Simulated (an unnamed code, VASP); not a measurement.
# Al3GaO6: VASP beside the unnamed code, part 2 of 2

Wanted: the spread between two codes on one cell, functional and k mesh. The cell is taken from a series of runs on this material, whose earlier steps may have relaxed, scaled, displaced or heated it; both programs get it as it stands.

VASP 6.6.1 and the unnamed code.

So far: Set-up; VASP: relaxation of cell and atoms, PBEsol.

### Step 3. The unnamed code: relaxation of cell and atoms, PBEsol

Level of this step: the unnamed code beside VASP: Kohn-Sham DFT, plane waves, PBEsol (unnamed code).

The unnamed code runs on its PAW soft_1 files.

The same cell, functional, mesh and smearing now go to the unnamed code.

Contents of input.yaml:

```yaml
crystal:
  lattice:
    - [2.41571227, 1.39471213, 4.34906647]
    - [-2.41571227, 1.39471213, 4.34906647]
    - [0.0, -2.78942426, 4.34906647]
  atoms:
    - { symbol: Ga, position: [0.35596, 0.35596, 0.35596] }
    - { symbol: Al, position: [0.85596, 0.85596, 0.85596] }
    - { symbol: Al, position: [0.64404, 0.64404, 0.64404] }
    - { symbol: Al, position: [0.14404, 0.14404, 0.14404] }
    - { symbol: O, position: [0.0526, 0.4474, 0.75] }
    - { symbol: O, position: [0.75, 0.0526, 0.4474] }
    - { symbol: O, position: [0.4474, 0.75, 0.0526] }
    - { symbol: O, position: [0.9474, 0.5526, 0.25] }
    - { symbol: O, position: [0.25, 0.9474, 0.5526] }
    - { symbol: O, position: [0.5526, 0.25, 0.9474] }
kpoints:
  mp_grid: { grid: [7, 7, 7] }
scf:
  occupations: { method: fermi_dirac, width: 0.02 }
hamiltonian:
  xc: pbesol
  pseudopotentials: { kind: paw, paw: { folder: soft_1 }, xc_functional: pbe }
basis:
  ecutwfc: 600
output:
  forces: true
  stress: true
  write_density: true
  write_potential: true
  elf: true
  volumetric_format: npy
relax:
  f_tol: 0.005
  max_steps: 70
  cell: { stress_tol: 0.02, p_target: 0 }
```

Run with:

```console
$ dft run input.yaml --threads 4 --pin off --max-ram 10240MiB --backend cpu --events-out ev --progress --plain --runs-dir out
```

Numbers of over 12 decimals in the logs are rounded to 6 here.

What it wrote:

```text
Engine: dft, aarch64-unknown-linux-gnu
Pseudopotentials: kind: paw
Pseudopotential: Ga, paw, valence charge 13, recommended cutoff 420 eV (normal), soft_1/Ga.paw
Pseudopotential: Al, paw, valence charge 3, recommended cutoff 420 eV (normal), soft_1/Al.paw
Pseudopotential: O, paw, valence charge 6, recommended cutoff 420 eV (normal), soft_1/O.paw
Functional definition: PBEsol
  exchange = pbesol_x
  correlation = pbesol_c
Crystal: 10 atoms, lattice volume = 87.918 Å³
Basis set: ecut = 600 eV, 2957 PW (Γ), exchange–correlation on 90×90×90 points (8 copies of the dense FFT grid, shifted against one another)
Bands: 39, of which v1, the nominal top of the filled ones, is band 29 counted from 1 (28 counted from 0)
Symmetry: 3 space group operations
Space group: R3 (ITA 146), of the structure as read, at distance tolerance 4.4e-5 Å
k-points: 60 of 343 (time reversal used)
Non-local potential: Ga, projectors of the file, l = 0: 2, l = 1: 2, l = 2: 3, l = 3: 1
Non-local potential: Al, projectors of the file, l = 0: 2, l = 1: 2, l = 2: 1
Non-local potential: O, projectors of the file, l = 0: 2, l = 1: 2, l = 2: 1
PAW form: soft (Blöchl's): semilocal exchange-correlation on the pseudo side does not see the compensation charge
PAW frozen core: Ga, regenerated for the run's functional, and the local potential with it (the file was generated under x = pbe(κ = 0.804, μ = 0.219515), c = pbe(β = 0.066725))
PAW frozen core: Al, regenerated for the run's functional, and the local potential with it (the file was generated under x = pbe(κ = 0.804, μ = 0.219515), c = pbe(β = 0.066725))
PAW frozen core: O, regenerated for the run's functional, and the local potential with it (the file was generated under x = pbe(κ = 0.804, μ = 0.219515), c = pbe(β = 0.066725))
PAW one-centre angular grid: Ga, 590 points (default); XC on 64 Gauss nodes
PAW one-centre angular grid: Al, 110 points (default); XC on 64 Gauss nodes
PAW one-centre angular grid: O, 110 points (default); XC on 64 Gauss nodes
Initial density: superposition of atomic densities (chi_scale 0.1, normalization cell, long waves kept (reshape's long-wave potential 0.07 eV rms))
Initial wavefunctions: pseudopotential atomic-orbital guess
Functional: x = pbesol(κ = 0.804, μ = 0.123457), c = pbesol(β = 0.046)
SCF iter   1: F=—  HF=-8697.836657 eV  |F-HF|=—  |Δ(HF+E_count)|=         —  Δρ=1.25e-1  dr2=1.04e1  ethr=3.10e-3  ⟨swp⟩=6.7  Hψ=10552  notcnv=0  defer=12
preconditioner: auto → Resta (q_TF=auto, 2.546 Å⁻¹)  ε∞=3.5  [insulator: Δε(μ)=5.714 eV  Ē_g=19.158 eV  σ=0.020 eV  W_gap=1.00  n_scr=20 (ndim 8)  ℏωp=30.2 eV  f_vac=0.000  D(μ)=0.00/eV (n_scr^D=0)  ε∞_Penn≈3.5]
SCF iter   2: F=—  HF=-8694.899485 eV  |F-HF|=—  |Δ(HF+E_count)|=    2.94e0  Δρ=4.98e-2  dr2=1.32e0  ethr=3.10e-3  ⟨swp⟩=3.0  Hψ=5257  notcnv=0  defer=223
SCF iter   3: F=—  HF=-8694.403708 eV  |F-HF|=—  |Δ(HF+E_count)|=   4.96e-1  Δρ=1.84e-2  dr2=2.35e-1  ethr=2.27e-3  ⟨swp⟩=3.0  Hψ=3052  notcnv=0  defer=223
SCF iter   4: F=—  HF=-8694.342748 eV  |F-HF|=—  |Δ(HF+E_count)|=   6.10e-2  Δρ=4.62e-3  dr2=8.90e-3  ethr=4.05e-4  ⟨swp⟩=2.9  Hψ=4101  notcnv=0  defer=223
SCF iter   5: F=—  HF=-8694.350000 eV  |F-HF|=—  |Δ(HF+E_count)|=   7.25e-3  Δρ=1.83e-3  dr2=1.98e-3  ethr=1.53e-5  ⟨swp⟩=2.3  Hψ=4067  notcnv=0  defer=223
SCF iter   6: F=—  HF=-8694.347795 eV  |F-HF|=—  |Δ(HF+E_count)|=   2.20e-3  Δρ=2.74e-4  dr2=5.33e-5  ethr=3.42e-6  ⟨swp⟩=2.0  Hψ=4069  notcnv=0  defer=223
SCF iter   7: F=—  HF=-8694.347960 eV  |F-HF|=—  |Δ(HF+E_count)|=   1.65e-4  Δρ=7.29e-5  dr2=5.43e-6  ethr=9.19e-8  ⟨swp⟩=2.0  Hψ=3821  notcnv=0  defer=223
SCF iter   8: F=—  HF=-8694.347962 eV  |F-HF|=—  |Δ(HF+E_count)|=   2.39e-6  Δρ=4.50e-5  dr2=1.32e-6  ethr=9.37e-9  ⟨swp⟩=2.0  Hψ=3499  notcnv=0  defer=223
SCF iter   9: F=—  HF=-8694.347962 eV  |F-HF|=—  |Δ(HF+E_count)|=   1.21e-9  Δρ=2.63e-5  dr2=4.31e-7  ethr=2.28e-9  ⟨swp⟩=2.0  Hψ=3809  notcnv=0  defer=223
SCF iter  10: F=-8694.347962 eV  HF=-8694.347962 eV  |F-HF|=2.42e-8  |Δ(HF+E_count)|=   8.28e-8  Δρ=7.13e-6  dr2=3.33e-8  ethr=1.72e-10  ⟨swp⟩=5.9  Hψ=13689  notcnv=0
SCF 1 converged in 10 iterations: F = -8694.347962 eV  dr2 = 3.33e-8
  greatest PAW one-centre occupation: 0.998 electrons in one spin orbital (limit 2), on the Ga atom at site 0 (counted from 0), in its partial waves of l = 2
relax step   1: F+E_penalty+E_count = -8694.34796219 eV  Δ(F+E_penalty+E_count) = +0.000e0 eV  max|allowed force component| = 1.178e0 eV/Å  Δτ_max = 0.0000 Å  P = +2.467 GPa  Ω = 87.918 Å³  (10 SCF iters, dr2 threshold 1.00e-7 eV, accepted)
[...]
relax step   7: F+E_penalty+E_count = -8694.59612091 eV  Δ(F+E_penalty+E_count) = -2.589e-4 eV  max|allowed force component| = 1.337e-2 eV/Å  Δτ_max = 0.0025 Å  P = +0.091 GPa  Ω = 88.317 Å³  energy of the carried Pulay correction = -3.796e-5 eV  (5 SCF iters, dr2 threshold 1.81e-7 eV, accepted)
[...]
relax step   8: F+E_penalty+E_count = -8694.59613615 eV  Δ(F+E_penalty+E_count) = -1.524e-5 eV  max|allowed force component| = 5.580e-4 eV/Å  Δτ_max = 0.0007 Å  P = -0.003 GPa  Ω = 88.353 Å³  energy of the carried Pulay correction = -4.136e-5 eV  (4 SCF iters, dr2 threshold 3.00e-8 eV, accepted)
[...]
relax step   9: F+E_penalty+E_count = -8694.59617259 eV  Δ(F+E_penalty+E_count) = -3.644e-5 eV  max|allowed force component| = 5.483e-4 eV/Å  Δτ_max = 0.0000 Å  P = -0.003 GPa  Ω = 88.353 Å³  stress off target by 4.79e-3 GPa  SCF on the basis re-selected at this cell (its energy is not comparable with the rows above)  (5 SCF iters)
basis re-selected at this cell: Δ(F+E_penalty+E_count) = -3.644e-5 eV, ΔP = -0.001 GPa vs the last step (what re-selecting the basis moved, of the pressure what is left beyond the Pulay correction that the steps carried, after the strain that the cell walked since its last selection, with what the two solves' SCF thresholds leave and, on support functions, any second-order correction that the steps lacked; it is no m [...]
SCF converged after 5 iterations
Free energy (F): -8694.596173 eV
Harris-Foulkes:  -8694.596173 eV  (|F-HF|=3.64e-12)
Internal energy: -8694.596173 eV  (E = F + TS)
E sigma→0 (E₀):  -8694.596173 eV
Fermi energy:    10.363558 eV
--- Per-component energies (eV) ---
  E_band       = 33.133622
  E_kinetic    = 1217.027967
  E_local      = -3428.885416  (includes V_loc(G=0)·N_el)
  E_nonlocal   = 259.225693
  E_hartree    = 1691.763292
  E_xc         = -606.293025
  E_vxc        = -698.454277  (∫ρ·V_xc dr)
  E_paw        = -4277.547436  (= ΣΔE_a)
  E_vpaw       = -699.307921  (= ΣTr[D̂ρ^β])
  E_aug_tail   = 0.001154  (compensation charges beyond the density's cutoff)
  E_ewald      = -3551.020526
  E_core_change = 1.132124  (= ΣΔE_core)
  E_smearing   = -0.000000  (= −TS)
  E_closure    = -0.000000  (closes the sum)
  Σ components = -8694.596173   (vs F -8694.596173, Δ=0.00e0)
--- Forces (eV/Å), atoms counted from 1 ---
  atom   1  Ga     0.00000000     0.00000000     0.00029648
  atom   2  Al    -0.00000000    -0.00000000     0.00020110
  atom   3  Al     0.00000000    -0.00000000    -0.00008764
  atom   4  Al     0.00000000     0.00000000     0.00043843
  atom   5  O      0.00054831     0.00009632    -0.00010347
  atom   6  O     -0.00035757     0.00042669    -0.00010347
  atom   7  O     -0.00019074    -0.00052301    -0.00010347
  atom   8  O     -0.00036758     0.00029922    -0.00017965
  atom   9  O     -0.00007534    -0.00046794    -0.00017965
  atom  10  O      0.00044292     0.00016872    -0.00017965
  max |Σ_I F_I| component: 9.97e-7 eV/Å
--- Stress (GPa, compression-positive) ---
       -0.004788       0.000001       0.000000
       -0.000001      -0.004788      -0.000000
        0.000000      -0.000000      -0.000500
  P = ⅓ Tr σ = -0.0034 GPa (-0.034 kbar)
--- Band table (eV; the first three rows and the last of 60) ---
  k-point 0: bands = [... 25 lower, 7.5123, 7.8512, 7.8588, 7.8588, 12.7385, 15.9921, 17.3053, 18.8065, ... 6 higher]
  k-point 1: bands = [... 25 lower, 7.2845, 7.6637, 7.8389, 7.9022, 13.1957, 16.2382, 17.2217, 18.4190, ... 6 higher]
  k-point 2: bands = [... 25 lower, 7.1382, 7.4862, 7.7639, 7.8465, 14.0692, 16.4375, 17.4168, 17.9206, ... 6 higher]
  k-point 59: bands = [... 25 lower, 7.2491, 7.3319, 7.5286, 7.6565, 14.8407, 16.1110, 17.5574, 18.5754, ... 6 higher]
--- Relaxed structure (8 steps of the walk, 8 accepted, 1 SCFs on fresh bases) ---
  F+E_penalty+E_count = -8694.59617259 eV   max|allowed force component| = 5.483e-4 eV/Å   (the final SCF, on the basis selected at the relaxed cell)
  cell:  # Å, volume = 88.3529 Å³
    - [2.415161, 1.394394, 4.372583]
    - [-2.415161, 1.394394, 4.372583]
    - [1.0457455961554378e-18, -2.788788, 4.372583]
  atoms:
    - { symbol: Ga, position: [0.358223, 0.358223, 0.358223] }
    - { symbol: Al, position: [0.852033, 0.852033, 0.852033] }
    - { symbol: Al, position: [0.646716, 0.646716, 0.646716] }
    - { symbol: Al, position: [0.150973, 0.150973, 0.150973] }
    - { symbol: O, position: [0.042208, 0.443092, 0.764869] }
    - { symbol: O, position: [0.764869, 0.042208, 0.443092] }
    - { symbol: O, position: [0.443092, 0.764869, 0.042208] }
    - { symbol: O, position: [0.934586, 0.555919, 0.251380] }
    - { symbol: O, position: [0.251380, 0.934586, 0.555919] }
    - { symbol: O, position: [0.555919, 0.251380, 0.934586] }
```

Together with a second run for the bands and any earlier pass of the relaxation (not shown), it took 65 s on 4 threads of Arm Neoverse V2, shared host.

### Step 4. Differences

Known differences besides the potentials themselves: the unnamed code makes its cores anew for this functional, VASP keeps those of its PBE data sets; the unnamed code adds a Pulay correction to the stress that steers its cell, VASP none. Total energies have different zeros and are not compared.

The two programs side by side:

| quantity | unnamed code | VASP | difference |
| --- | --- | --- | --- |
| volume (Å³) | 88.35 | 88.36 | -0.01 % |
| edge a after relaxation, in the typed setting (Å) | 5.186 | 5.186 | +0.01 % |

### Step 5. Summary of results

- difference in edge a after relaxation, in the typed setting (relaxation of cell and atoms, PBEsol): 0.0096 %

In words: The difference in edge a after relaxation, in the typed setting is 0.0096 % (relaxation of cell and atoms, PBEsol), within the 1.2 % picked in this series as the mark of a large difference, as far as the stopping tolerances let one tell. Such differences can come from data sets, numerical settings and the points named under the comparisons, not from the functional's error against experiment.

[Lines on the potential files, build, host, timing and source positions are cut from VASP's logs without a mark.]

[Logs are printed without paths, hosts, clocks, repeated set-up lines and the standing remarks that a program may print on its own settings, such as how far it seeks lower states.]

[Hosts, paths, dates, database ids (printed as entryN), source tags and the programs' standing remarks are cut or masked in the printed files.]

[VASP runs that did not converge can be left out without a line of their own.]
